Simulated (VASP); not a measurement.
Output of a VASP run:

### OUTCAR
```
 ion  position               nearest neighbor table
   1  0.000  0.000  0.500-   2 3.25   3 3.25   2 3.25   3 3.25   3 3.25   2 3.25
   2  0.333  0.667  0.605-   1 3.25   1 3.25   1 3.25
   3  0.667  0.333  0.395-   1 3.25   1 3.25   1 3.25
  LATTYP: Found a hexagonal cell.
 ALAT       =     4.6035560000
 C/A-ratio  =     3.8540237156
 Subroutine PRICEL returns:
 Original cell was already a primitive cell.
 Subroutine GETGRP returns: Found 12 space group operations
The static configuration has the point symmetry D_3d.
The dynamic configuration has the point symmetry D_3d.
 Subroutine INISYM returns: Found 12 space group operations
 Subroutine IBZKPT returns following result:
 Found      8 irreducible k-points:

 Following reciprocal coordinates:
            Coordinates               Weight
  0.000000  0.000000  0.000000      1.000000
  0.142857 -0.000000  0.000000      6.000000
  0.285714 -0.000000  0.000000      6.000000
  0.428571  0.000000  0.000000      6.000000
  0.142857  0.142857  0.000000      6.000000
  0.285714  0.142857  0.000000     12.000000
  0.428571  0.142857  0.000000      6.000000
  0.285714  0.285714  0.000000      6.000000
   k-points           NKPTS =      8   k-points in BZ     NKDIM =      8   number of bands    NBANDS=     18
   number of dos      NEDOS =    301   number of ions     NIONS =      3
   total plane-waves  NPLWV =  78400
   dimension x,y,z NGX =    28 NGY =   28 NGZ =  100
   dimension x,y,z NGXF=    56 NGYF=   56 NGZF=  200
   ions per type =               1   2
   PREC   = accura    normal or accurate (medium, high low for compatibility)
   ISTART =      0    job   : 0-new  1-cont  2-samecut
   ICHARG =      2    charge: 1-file 2-atom 10-const
   ISPIN  =      1    spin polarized calculation?
   LNONCOLLINEAR =      F non collinear calculations
   LSORBIT =      F    spin-orbit coupling
   INIWAV =      1    electr: 0-lowe 1-rand  2-diag
   ENCUT  =  300.0 eV  22.05 Ry    4.70 a.u.   6.50  6.50 25.06*2*pi/ulx,y,z
   NELM   =    100;   NELMIN=  2; NELMDL= -5     # of ELM steps
   EDIFF  = 0.1E-05   stopping-criterion for ELM
   LREAL  =      F    real-space projection
   NLSPLINE    = F    spline interpolate recip. space projectors
   LMAXMIX     =    4 max onsite mixed and CHGCAR
   VOSKOWN=      0    Vosko Wilk Nusair interpolation
   EDIFFG = 0.1E-04   stopping-criterion for IOM
   NSW    =      0    number of steps for IOM
   NBLOCK =      1;   KBLOCK =      1    inner block; outer block
   IBRION =     -1    ionic relax: 0-MD 1-quasi-New 2-CG
   NFREE  =      0    steps in history (QN), initial steepest desc. (CG)
   ISIF   =      2    stress and relaxation
   ISYM   =      2    0-nonsym 1-usesym 2-fastsym
   TEIN   =    0.0    initial temperature
   TEBEG  =    0.0;   TEEND  =   0.0 temperature during run
   SMASS  =  -3.00    Nose mass-parameter (am)
   PSTRESS=    0.0 pullay stress
   NELECT =      28.0000    total number of electrons
   EFERMI =   0.00;   METHOD = LEGACY
   ISMEAR =     0;   SIGMA  =   0.05  broadening in eV -4-tet -1-fermi 0-gaus
   IALGO  =     38    algorithm
   LDIAG  =      T    sub-space diagonalisation (order eigenvalues)
   IMIX   =      4    mixing-type and parameters
     AMIX     =   0.40;   BMIX     =  1.00
     AMIX_MAG =   1.60;   BMIX_MAG =  1.00
     AMIN     =   0.10
   GGA     = PE    functional components
   VOSKOWN =     0    Vosko Wilk Nusair interpolation
   LHFCALC =     F    Hartree Fock is set to
   LHFONE  =     F    Hartree Fock one center treatment
   AEXX    =    0.0000 exact exchange contribution
   IVDW    =     0    specifies the selected vdW correction
   LEPSILON=     F    determine dielectric tensor
   LRPA    =     F    only Hartree local field effects (RPA)
  energy-cutoff  :      300.00
  volume of cell :      325.63
      direct lattice vectors                 reciprocal lattice vectors
     4.603556000  0.000000000  0.000000000     0.217223381  0.125413992  0.000000000
    -2.301778000  3.986796000  0.000000000     0.000000000  0.250827983  0.000000000
     0.000000000  0.000000000 17.742214000     0.000000000  0.000000000  0.056362752
...
```

OSZICAR:
```
       N       E                     dE             d eps       ncg     rms          rms(c)
DAV:   1     0.184888718948E+03    0.18489E+03   -0.84988E+03   352   0.769E+02
DAV:   2     0.799637567946E+01   -0.17689E+03   -0.17449E+03   396   0.264E+02
DAV:   3    -0.827006119385E+01   -0.16266E+02   -0.16220E+02   344   0.837E+01
DAV:   4    -0.880522209961E+01   -0.53516E+00   -0.53494E+00   390   0.223E+01
DAV:   5    -0.881053464857E+01   -0.53125E-02   -0.53122E-02   388   0.164E+00    0.328E+00
DAV:   6    -0.860609564392E+01    0.20444E+00   -0.52864E-01   354   0.478E+00    0.222E+00
DAV:   7    -0.860392827334E+01    0.21674E-02   -0.25522E-01   356   0.255E+00    0.911E-01
DAV:   8    -0.860309808697E+01    0.83019E-03   -0.39298E-02   304   0.165E+00    0.312E-01
DAV:   9    -0.860332887811E+01   -0.23079E-03   -0.30243E-03   318   0.429E-01    0.125E-01
DAV:  10    -0.860353832003E+01   -0.20944E-03   -0.41578E-04   306   0.173E-01    0.366E-02
DAV:  11    -0.860358962512E+01   -0.51305E-04   -0.29949E-05   390   0.419E-02    0.195E-02
DAV:  12    -0.860364572551E+01   -0.56100E-04   -0.20574E-05   312   0.277E-02    0.384E-03
DAV:  13    -0.860365552574E+01   -0.98002E-05   -0.10696E-06   314   0.609E-03    0.165E-03
DAV:  14    -0.860368586550E+01   -0.30340E-04   -0.18516E-06   246   0.696E-03    0.127E-03
DAV:  15    -0.860369585707E+01   -0.99916E-05   -0.29992E-07   284   0.296E-03    0.625E-04
DAV:  16    -0.860370227254E+01   -0.64155E-05   -0.18928E-07   250   0.174E-03    0.595E-04
DAV:  17    -0.860370355856E+01   -0.12860E-05   -0.26355E-08   214   0.974E-04    0.156E-04
DAV:  18    -0.860370386748E+01   -0.30891E-06   -0.75817E-09   190   0.580E-04
   1 F= -.86037039E+01 E0= -.86037039E+01  d E =-.122160E-15
```

### OUTCAR
```
------------------------ aborting loop because EDIFF is reached ----------------------------------------
  FORCE on cell =-STRESS in cart. coord.  units (eV):
  Direction    XX          YY          ZZ          XY          YZ          ZX
  --------------------------------------------------------------------------------------
  Total        0.4063125      0.4063125      0.2019209      0.0000000      0.0000000      0.0000000
  in kB        1.9991508      1.9991503      0.9934970      0.0000000      0.0000000      0.0000000
  external PRESSURE =       1.6639327 kB  Pullay stress =       0.0000000 kB
  volume of cell :      325.63
      direct lattice vectors                 reciprocal lattice vectors
     4.603556000  0.000000000  0.000000000     0.217223381  0.125413992  0.000000000
    -2.301778000  3.986796000  0.000000000     0.000000000  0.250827983  0.000000000
     0.000000000  0.000000000 17.742214000     0.000000000  0.000000000  0.056362752
  FREE ENERGIE OF THE ION-ELECTRON SYSTEM (eV)
  ---------------------------------------------------
  free  energy   TOTEN  =        -8.6037038675 eV

  energy  without entropy=       -8.6037038675  energy(sigma->0) =       -8.60370387
```
(Selected blocks of OUTCAR.)

### POSCAR
```
PbI2
1
    4.6035560000     0.0000000000     0.0000000000
   -2.3017780000     3.9867960000     0.0000000000
    0.0000000000     0.0000000000    17.7422140000
Pb I
1 2
Direct
  0.0000000000   0.0000000000   0.5000000000
  0.3333330000   0.6666670000   0.6054610000
  0.6666670000   0.3333330000   0.3945390000
```

Task: Write an INCAR and KPOINTS that could have produced this output.

Result: Several could match; the one computed here: the input of the run itself, PBE GGA, plane waves, VASP's PBE PAW potentials (set 64).

KPOINTS:
```
kpoints
0
G
 7 7 1
```

### INCAR
```
! general
SYSTEM =PbI2
PREC   =Accurate
ENCUT  =300   ! plane-wave cut-off (eV)
LREAL  =.FALSE.
LASPH  =.TRUE.   ! aspherical one-centre terms

! electronic loop
EDIFF  =1E-6   ! SCF stop (eV)
NELM   =100   ! most electronic steps
ALGO   =Normal   ! blocked Davidson
LMAXMIX=4   ! l cut-off of mixed one-centre charges

! smearing
ISMEAR =0
SIGMA  =0.05

! functional
GGA    =PE   ! PBE

! ions
ISIF   =2

! output
LWAVE  =.FALSE.
LCHARG =.FALSE.
```

POTCAR, in this order: Pb_d I (PBE.64 set). Program: vasp_std.

At this cut-off the stress carries a Pulay error, which pulls relaxed volumes low. The cell holds a wide vacuum, so values per volume refer to the whole cell.

The cell is a sheet with vacuum, built from a generated structure.
